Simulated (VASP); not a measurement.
Level of theory: optB86b-vdW, VASP's PBE PAW potentials (set 64) (plane waves; VASP).

Input for VASP

File POSCAR:
```
MoSe2
1.0
  1.6504197199  -2.8586112342   0.0000000000
  1.6504197199   2.8586112342   0.0000000000
  0.0000000000   0.0000000000  13.0069822480
Mo Se
2 4
Cartesian
  1.6504197199   0.9528723171   3.2517455620
  1.6504197199  -0.9528723171   9.7552366860
  1.6504197199   0.9528723171  11.4334167782
  1.6504197199  -0.9528723171   4.9299256542
  1.6504197199  -0.9528723171   1.5735654698
  1.6504197199   0.9528723171   8.0770565938
```

**KPOINTS**
```
Regular mesh
0
G
7 7 2
0 0 0
```

### INCAR
```
SYSTEM  =  MoSe2
PREC  =  Accurate; ENCUT  =  520; LREAL  =  .FALSE.
LASPH  =  .TRUE.
EDIFF  =  1E-6; NELM  =  100; ALGO  =  Normal
LMAXMIX  =  4
ISMEAR  =  0; SIGMA  =  0.05
GGA  =  MK; LUSE_VDW  =  .TRUE.; AGGAC  =  0.0
PARAM1  =  0.1234; PARAM2  =  1.0
IBRION  =  2; NSW  =  60; ISIF  =  3
EDIFFG  =  -0.02
LWAVE  =  .FALSE.; LCHARG  =  .FALSE.
```

POTCAR, in this order: Mo_sv Se (PBE.64 set). Program: vasp_std.

The run wrote:

OSZICAR:
```
       N       E                     dE             d eps       ncg     rms          rms(c)
DAV:   1     0.451730687257E+03    0.45173E+03   -0.29182E+04  1120   0.156E+03
DAV:   2    -0.283855609504E+01   -0.45457E+03   -0.44346E+03  1188   0.382E+02
DAV:   3    -0.296551402878E+02   -0.26817E+02   -0.26495E+02  1262   0.776E+01
DAV:   4    -0.302677971766E+02   -0.61266E+00   -0.60979E+00  1220   0.112E+01
DAV:   5    -0.302832497587E+02   -0.15453E-01   -0.15444E-01  1329   0.156E+00    0.245E+01
DAV:   6    -0.290714101278E+02    0.12118E+01   -0.18033E+01  1090   0.212E+01    0.747E+00
DAV:   7    -0.286281587366E+02    0.44325E+00   -0.11544E+01  1093   0.153E+01    0.675E+00
DAV:   8    -0.282535678405E+02    0.37459E+00   -0.16156E+00  1263   0.644E+00    0.172E+00
DAV:   9    -0.282573848379E+02   -0.38170E-02   -0.17081E-01  1312   0.194E+00    0.913E-01
DAV:  10    -0.282523275886E+02    0.50572E-02   -0.34121E-02  1272   0.102E+00    0.130E-01
DAV:  11    -0.282525643728E+02   -0.23678E-03   -0.10633E-03  1190   0.183E-01    0.534E-02
DAV:  12    -0.282525517134E+02    0.12659E-04   -0.22724E-04  1293   0.855E-02    0.115E-02
DAV:  13    -0.282525604430E+02   -0.87296E-05   -0.31816E-05  1184   0.319E-02    0.106E-02
DAV:  14    -0.282525604063E+02    0.36688E-07   -0.52566E-06  1085   0.133E-02
   1 F= -.28252560E+02 E0= -.28252560E+02  d E =-.282526E+02
```

OUTCAR:
```
------------------------ aborting loop because EDIFF is reached ----------------------------------------
  FORCE on cell =-STRESS in cart. coord.  units (eV):
  Direction    XX          YY          ZZ          XY          YZ          ZX
  --------------------------------------------------------------------------------------
  Total        0.0405571      0.0405571      0.0315951      0.0000000      0.0000000      0.0000000
  in kB        0.5294455      0.5294456      0.4124526      0.0000000      0.0000000      0.0000000
  external PRESSURE =       0.4904479 kB  Pullay stress =       0.0000000 kB
  volume of cell :      122.73
      direct lattice vectors                 reciprocal lattice vectors
     1.650419720 -2.858611234  0.000000000     0.302953239 -0.174910108  0.000000000
     1.650419720  2.858611234  0.000000000     0.302953239  0.174910108  0.000000000
     0.000000000  0.000000000 13.006982248     0.000000000  0.000000000  0.076881784
  FREE ENERGIE OF THE ION-ELECTRON SYSTEM (eV)
  ---------------------------------------------------
  free  energy   TOTEN  =       -28.2525604063 eV

  energy  without entropy=      -28.2525604063  energy(sigma->0) =      -28.25256041

 reached required accuracy - stopping structural energy minimisation
```
(Selected blocks of OUTCAR.)

The compound is MoSe2 in the 2H layered structure. It was relaxed first. The start is the result of an earlier pass.
